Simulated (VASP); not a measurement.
Method: PBE GGA, VASP's PBE PAW potentials (set 64) (plane waves; VASP).

VASP input:

### INCAR
```
SYSTEM  =  ZnS
PREC  =  Accurate; ENCUT  =  300; LREAL  =  .FALSE.
LASPH  =  .TRUE.
EDIFF  =  1E-6; NELM  =  100; ALGO  =  Normal
LMAXMIX  =  4
ISMEAR  =  -1; SIGMA  =  0.05
GGA  =  PE
ISIF  =  2
LWAVE  =  .FALSE.; LCHARG  =  .FALSE.
```

POSCAR:
```
ZnS
3.7620330
  1.0000000000   0.0000000000   0.0000000000
 -0.5000001329   0.8660253645   0.0000000000
  0.0000000000   0.0000000000   1.6390720124
Zn S
2 2
Cartesian
 -0.0000005886   0.5773505317   0.0002294701
  0.5000004557   0.2886748328   0.8197654763
 -0.0000005886   0.5773505317   0.6144225346
  0.5000004557   0.2886748328   1.4339585408
```

File KPOINTS:
```
Automatic mesh
0
gamma
5 5 3
0 0 0
```

POTCAR, in this order: Zn S (PBE.64 set). Program: vasp_std.

At this cut-off the stress carries a Pulay error, which pulls relaxed volumes low.

Problem. What does the run give for the energy per atom (σ→0), pressure?

Solution. 
```json
{
 "energy per atom (σ→0)": "-3.396 eV/atom",
 "pressure": "5.25 GPa"
}
```

File OSZICAR:
```
...
DAV:   8    -0.135851458499E+02    0.23066E-01   -0.11437E-01   604   0.420E+00    0.117E+00
DAV:   9    -0.135856302393E+02   -0.48439E-03   -0.25874E-02   590   0.236E+00    0.308E-01
DAV:  10    -0.135857328941E+02   -0.10265E-03   -0.11321E-03   512   0.430E-01    0.204E-01
DAV:  11    -0.135859614713E+02   -0.22858E-03   -0.34988E-04   512   0.153E-01    0.942E-02
DAV:  12    -0.135859538615E+02    0.76098E-05   -0.87590E-05   646   0.182E-01    0.216E-02
DAV:  13    -0.135859573166E+02   -0.34551E-05   -0.15275E-05   506   0.279E-02    0.894E-03
DAV:  14    -0.135859579293E+02   -0.61270E-06   -0.11317E-06   386   0.150E-02
   1 F= -.13585958E+02 E0= -.13585958E+02  d E =-.103871E-09
```

The structure is wurtzite ZnS, based on a computed database's entry; how it stands against other phases isn't given here. The cell was scaled, not relaxed at this level: it is smaller than PBE's equilibrium cell, hence the positive pressure.
